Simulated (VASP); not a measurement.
# LuBi (Imm2) in VASP: single point with r2SCAN

Aim: the single point of LuBi with r2SCAN.

Everything below comes from runs of VASP 6.6.1. Logs are shortened: lines on timing, memory, paths and dates and some standing lists are left out, and cuts for length are marked.

## Step 1: The cell of the first run

The structure is orthorhombic, space group Imm2 (No. 44). Conventional cell: a = 4.872 Å, b = 4.921 Å, c = 6.925 Å, α = 90.00°, β = 90.00°, γ = 90.00°. Around Lu (site symmetry mm2) lie 4 Bi at 3.00 Å. Bi (site symmetry mm2) is surrounded by 4 Lu at 3.00 Å.

The cell was built by a generator and needn't be a form met in nature.

## Step 2: Single point, r2SCAN (shear_xy strain -1.0%)

Input file POSCAR:

```
LuBi
1.0
   -0.0173117813      3.4623562627      3.4623562627
    3.4623562627     -0.0173117813      3.4623562627
    3.4450444814      3.4450444814      0.0000000000
Lu Bi
1 1
Direct
   -0.0011265351     -0.0011265351      0.0011265351
    0.2511265351      0.2511265351      0.2488734649
```

Input file INCAR.step1:

```
SYSTEM = LuBi
  PREC = Accurate
  ENCUT = 520
  ISMEAR = 0
  SIGMA = 0.01
  LREAL = .False.
  LASPH = .True.
  NELM = 80
  NBANDS = 27
  GGA = PE
  ALGO = Normal
  EDIFF = 1E-4
  LWAVE = .True.
  LCHARG = .False.
```

Input file INCAR.step2:

```
SYSTEM = LuBi
  PREC = Accurate
  ENCUT = 520
  EDIFF = 1E-6
  ISMEAR = 0
  SIGMA = 0.01
  LREAL = .False.
  LASPH = .True.
  NELM = 80
  ALGO = Normal
  ISIF = 2
  LWAVE = .False.
  LCHARG = .True.
  METAGGA = R2SCAN
  LMIXTAU = .True.
  LELF = .True.
  LVHAR = .True.
  NBANDS = 27
  ISTART = 1
```

Input file KPOINTS:

```
Automatic mesh
0
Gamma
  6 6 6
  0 0 0
```

Potentials or basis: VASP PAW PBE potentials, release 64 (Lu, Bi_d).

Started as:

```sh
$ cat potpaw_PBE.64/Lu/POTCAR potpaw_PBE.64/Bi_d/POTCAR > POTCAR
$ cp INCAR.step1 INCAR
$ mpirun -np 1 vasp_std > vasp.out
$ cp INCAR.step2 INCAR
$ mpirun -np 1 vasp_std > vasp.out
```

OUTCAR:

```text
SYSTEM = LuBi
   PREC = Accurate
   ENCUT = 520
   EDIFF = 1E-6
   ISMEAR = 0
   LREAL = .False.
   LASPH = .True.
   NELM = 80
   ISIF = 2
   METAGGA = R2SCAN
   ISTART = 1

 ion  position               nearest neighbor table
   1  0.999  0.999  0.001-   2 3.00   2 3.00   2 3.00   2 3.00
   2  0.251  0.251  0.249-   1 3.00   1 3.00   1 3.00   1 3.00

  LATTYP: Found a body centered orthorhombic cell.
 ALAT       =     4.8720286286
 B/A-ratio  =     1.0100502512
 C/A-ratio  =     1.4213201632

  Lattice vectors:

 A1 = (   0.0173117813,  -3.4623562627,  -3.4623562627)
 A2 = (  -0.0173117813,   3.4623562627,  -3.4623562627)
 A3 = (   3.4623562627,  -0.0173117813,   3.4623562627)

Analysis of symmetry for initial positions (statically):
=====================================================================
 Subroutine PRICEL returns:
 Original cell was already a primitive cell.

 Routine SETGRP: Setting up the symmetry group for a
 body centered orthorhombic supercell.

 Subroutine GETGRP returns: Found  4 space group operations
 (whereof  4 operations were pure point group operations)
 out of a pool of  8 trial point group operations.

The static configuration has the point symmetry C_2v.

Analysis of symmetry for dynamics (positions and initial velocities):
=====================================================================
 Subroutine PRICEL returns:
 Original cell was already a primitive cell.

 Routine SETGRP: Setting up the symmetry group for a
 body centered orthorhombic supercell.

 Subroutine GETGRP returns: Found  4 space group operations
 (whereof  4 operations were pure point group operations)
 out of a pool of  8 trial point group operations.

The dynamic configuration has the point symmetry C_2v.

 Subroutine INISYM returns: Found  4 space group operations
 (whereof  4 operations are pure point group operations),
 and found     1 'primitive' translations

----------------------------------------------------------------------------------------

                                     Primitive cell

  volume of cell :      83.0108

  direct lattice vectors                    reciprocal lattice vectors
    -0.017311781  3.462356263  3.462356263    -0.143691868  0.143691868  0.144410327
     3.462356263 -0.017311781  3.462356263     0.143691868 -0.143691868  0.144410327
     3.445044481  3.445044481  0.000000000     0.145136007  0.145136007 -0.144410327

  length of vectors
     4.896541788  4.896541788  4.872028629     0.249297108  0.249297108  0.250964666

  position of ions in fractional coordinates (direct lattice)
     0.998873465  0.998873465  0.001126535
     0.251126535  0.251126535  0.248873465

  ion indices of the primitive-cell ions
   primitive index   ion index
                 1           1
                 2           2

----------------------------------------------------------------------------------------

 KPOINTS: Automatic mesh

Automatic generation of k-mesh.
 Grid dimensions read from file:
 generate k-points for:    6    6    6

 Generating k-lattice:

  Cartesian coordinates                     Fractional coordinates (reciprocal lattice)
    -0.023948645  0.023948645  0.024068388     0.166666667  0.000000000  0.000000000
     0.023948645 -0.023948645  0.024068388     0.000000000  0.166666667  0.000000000
     0.024189335  0.024189335 -0.024068388     0.000000000  0.000000000  0.166666667

  Length of vectors
     0.041549518  0.041549518  0.041827444

  Shift w.r.t. Gamma in fractional coordinates (k-lattice)
     0.000000000  0.000000000  0.000000000

 Subroutine IBZKPT returns following result:
 ===========================================

 Found     46 irreducible k-points:

 Following reciprocal coordinates:
            Coordinates               Weight
  0.000000  0.000000  0.000000      1.000000
  0.166667 -0.000000  0.000000      4.000000
  0.333333  0.000000  0.000000      4.000000
  0.500000 -0.000000  0.000000      2.000000
  0.166667  0.166667  0.000000      2.000000
  0.333333  0.166667  0.000000      4.000000
[... 16 lines left out ...]
 -0.166667  0.333333  0.166667      4.000000
  0.500000  0.500000  0.166667      4.000000
 [... further k-points ...]
   k-points           NKPTS =     46   k-points in BZ     NKDIM =     46   number of bands    NBANDS=     27
   number of dos      NEDOS =    301   number of ions     NIONS =      2
   total plane-waves  NPLWV =  46656
   dimension x,y,z NGX =    36 NGY =   36 NGZ =   36
   dimension x,y,z NGXF=    72 NGYF=   72 NGZF=   72
   ions per type =               1   1
   NGX,Y,Z   is equivalent  to a cutoff of  12.22, 12.22, 12.28 a.u.
   NGXF,Y,Z  is equivalent  to a cutoff of  24.45, 24.45, 24.57 a.u.
 SYSTEM =  LuBi
   PREC   = accura    normal or accurate (medium, high low for compatibility)
   ISTART =      1    job   : 0-new  1-cont  2-samecut
   ICHARG =      0    charge: 1-file 2-atom 10-const
   ISPIN  =      1    spin polarized calculation?
   LNONCOLLINEAR =      F non collinear calculations
   LSORBIT =      F    spin-orbit coupling
   LASPH  =      T    aspherical Exc in radial PAW
   ENCUT  =  520.0 eV  38.22 Ry    6.18 a.u.   9.10  9.10  9.06*2*pi/ulx,y,z
   NELM   =     80;   NELMIN=  2; NELMDL=  0     # of ELM steps
   EDIFF  = 0.1E-05   stopping-criterion for ELM
   LREAL  =      F    real-space projection
   EDIFFG = 0.1E-04   stopping-criterion for IOM
   NSW    =      0    number of steps for IOM
   IBRION =     -1    ionic relax: 0-MD 1-quasi-New 2-CG
   NFREE  =      0    steps in history (QN), initial steepest desc. (CG)
   ISIF   =      2    stress and relaxation
   ISYM   =      2    0-nonsym 1-usesym 2-fastsym
   POTIM  = 0.5000    time-step for ionic-motion
   TEBEG  =    0.0;   TEEND  =   0.0 temperature during run
   PSTRESS=    0.0 pullay stress
   NELECT =      40.0000    total number of electrons
   NUPDOWN=      -1.0000    fix difference up-down
   EMIN   =  10.00;   EMAX   =-10.00  energy-range for DOS
   EFERMI =   0.00;   METHOD = LEGACY
   ISMEAR =     0;   SIGMA  =   0.01  broadening in eV -4-tet -1-fermi 0-gaus
   EFERMI_NEDOS =   21; number of points for ismear=-14 and -15
   IALGO  =     38    algorithm
   IMIX   =      4    mixing-type and parameters
     AMIX     =   0.40;   BMIX     =  1.00
     AMIX_MAG =   1.60;   BMIX_MAG =  1.00
  volume/ion in A,a.u.               =      41.51       280.09
  Fermi-wavevector in a.u.,A,eV,Ry     =   1.283463  2.425393 22.412569  1.647277
  Thomas-Fermi vector in A             =   2.415714
   LORBIT       =      0    0 simple, 1 ext, 2 COOP (PROOUT), +10 PAW based schemes
   METAGGA = R2SCAN    functional components
   LHFCALC =     F    Hartree Fock is set to
   AEXX    =    0.0000 exact exchange contribution
   IVDW    =     0    specifies the selected vdW correction
   LEPSILON=     F    determine dielectric tensor
   LRPA    =     F    only Hartree local field effects (RPA)
 non-spin polarized calculation
 Gauss-broadening in eV      SIGMA  =   0.01
  energy-cutoff  :      520.00
  volume of cell :       83.01
 maximum number of plane-waves:      2248
   NGX = 19   NGY = 19   NGZ = 19

 number of electron      40.0000000 magnetization

 Free energy of the ion-electron system (eV)
  ---------------------------------------------------
  ext. energy  EPLUGINS =         0.00000000
  ---------------------------------------------------
  free energy    TOTEN  =       -97.49674933 eV

  energy without entropy =      -97.49674933  energy(sigma->0) =      -97.49674933

 E-fermi :   1.5137     XC(G=0):  -9.1688

 val. band max:        1.4247568947   @ k =   0.5000   0.5000   0.0000
 cond. band min:       3.2040063671   @ k =   0.5000   0.5000   0.0000
 fundamental gap:      1.7792494724
 Fermi energy:         1.5136623665

 k-point     1 :       0.0000    0.0000    0.0000
  band No.  band energies     occupation
      1     -56.3710      2.00000
      2     -26.3685      2.00000
      3     -26.3677      2.00000
      4     -26.3667      2.00000
      5     -19.7108      2.00000
      6     -19.7107      2.00000
[... 19 lines left out ...]
     26       8.5828      0.00000
     27       8.8699      0.00000

 k-point     2 :       0.1667   -0.0000    0.0000
  band No.  band energies     occupation
      1     -56.3709      2.00000
      2     -26.3688      2.00000
      3     -26.3685      2.00000
      4     -26.3672      2.00000
      5     -19.7157      2.00000
      6     -19.7121      2.00000
[... 19 lines left out ...]
     26       8.1173      0.00000
     27       8.8121      0.00000

 k-point     3 :       0.3333    0.0000    0.0000
  band No.  band energies     occupation
      1     -56.3709      2.00000
      2     -26.3718      2.00000
      3     -26.3685      2.00000
      4     -26.3672      2.00000
      5     -19.7257      2.00000
      6     -19.7143      2.00000
[... 19 lines left out ...]
     26       7.0636      0.00000
     27       9.2324      0.00000

 k-point     4 :       0.5000   -0.0000    0.0000
  band No.  band energies     occupation
      1     -56.3708      2.00000
      2     -26.3734      2.00000
      3     -26.3685      2.00000
      4     -26.3672      2.00000
      5     -19.7307      2.00000
      6     -19.7152      2.00000
[... 19 lines left out ...]
     26       6.3569      0.00000
     27      10.3484      0.00000

 k-point     5 :       0.1667    0.1667    0.0000
  band No.  band energies     occupation
      1     -56.3709      2.00000
      2     -26.3697      2.00000
      3     -26.3686      2.00000
      4     -26.3668      2.00000
      5     -19.7172      2.00000
      6     -19.7125      2.00000
[... 19 lines left out ...]
     26       7.4476      0.00000
     27       8.6651      0.00000

 k-point     6 :       0.3333    0.1667    0.0000
  band No.  band energies     occupation
      1     -56.3708      2.00000
      2     -26.3718      2.00000
      3     -26.3686      2.00000
      4     -26.3673      2.00000
      5     -19.7242      2.00000
      6     -19.7155      2.00000
[... 444 lines left out ...]
      1     -56.3708      2.00000
      2     -26.3730      2.00000
      3     -26.3696      2.00000
      4     -26.3673      2.00000
      5     -19.7281      2.00000
      6     -19.7184      2.00000
[... 19 lines left out ...]
     26       7.8503      0.00000
     27       9.0934      0.00000

 k-point    22 :      -0.3333    0.3333    0.1667
  band No.  band energies     occupation
      1     -56.3708      2.00000
      2     -26.3724      2.00000
      3     -26.3705      2.00000
      4     -26.3679      2.00000
      5     -19.7295      2.00000
      6     -19.7212      2.00000
[... 19 lines left out ...]
     26       8.2466      0.00000
     27       9.8891      0.00000

 k-point    23 :      -0.1667    0.3333    0.1667
  band No.  band energies     occupation
      1     -56.3708      2.00000
      2     -26.3723      2.00000
      3     -26.3692      2.00000
      4     -26.3682      2.00000
      5     -19.7283      2.00000
      6     -19.7187      2.00000
[... 19 lines left out ...]
     26       7.8636      0.00000
     27       9.1154      0.00000

 k-point    24 :       0.5000    0.5000    0.1667
  band No.  band energies     occupation
      1     -56.3708      2.00000
      2     -26.3744      2.00000
      3     -26.3697      2.00000
      4     -26.3670      2.00000
      5     -19.7314      2.00000
      6     -19.7186      2.00000
[... 19 lines left out ...]
     26       8.4316      0.00000
     27       9.5612      0.00000

 [... further k-points ...]

------------------------ aborting loop because EDIFF is reached ----------------------------------------

  FORCE on cell =-STRESS in cart. coord.  units (eV):
  Direction    XX          YY          ZZ          XY          YZ          ZX
  --------------------------------------------------------------------------------------
  -------------------------------------------------------------------------------------
  Total        0.0269938      0.0269938      0.0179107      0.0327017      0.0000000      0.0000000
  in kB        0.5210037      0.5210037      0.3456915      0.6311702      0.0000000      0.0000000
  external PRESSURE =       0.4625663 kB  Pullay stress =       0.0000000 kB

 VOLUME and BASIS-vectors are now :
 -----------------------------------------------------------------------------
  energy-cutoff  :      520.00
  volume of cell :       83.01
      direct lattice vectors                 reciprocal lattice vectors
    -0.017311781  3.462356263  3.462356263    -0.143691868  0.143691868  0.144410327
     3.462356263 -0.017311781  3.462356263     0.143691868 -0.143691868  0.144410327
     3.445044481  3.445044481  0.000000000     0.145136007  0.145136007 -0.144410327

 POSITION                                       TOTAL-FORCE (eV/Angst)
 -----------------------------------------------------------------------------------
      3.44504      3.44504      6.91691         0.000000      0.000000     -0.010324
      1.72252      1.72252      1.73898         0.000000      0.000000      0.010324
 -----------------------------------------------------------------------------------
    total drift:                                0.000001      0.000001     -0.019235

  FREE ENERGIE OF THE ION-ELECTRON SYSTEM (eV)
  ---------------------------------------------------
  free  energy   TOTEN  =       -97.4967493260 eV

  energy  without entropy=      -97.4967493260  energy(sigma->0) =      -97.49674933
```

Wall time 4.6 min (1 thread of AMD EPYC 9R14 (Zen 4), shared host); peak memory 0.26 GiB.

What came out:

```yaml
Free_energy: -97.4967 eV
Pressure: 0.0 GPa
Largest_force: 0.010 eV/Å
Band_gap_on_the_k_mesh: 1.78 eV, direct
```

Forces on the atoms (eV/Å):
```
Lu   0.000  0.000 -0.010
Bi   0.000  0.000  0.010
```

Caveat: the PAW data sets were made with another functional, which shifts forces and pressure a little; spin-orbit coupling is left out, which as a rule narrows the gap of such compounds by several tenths of an eV.
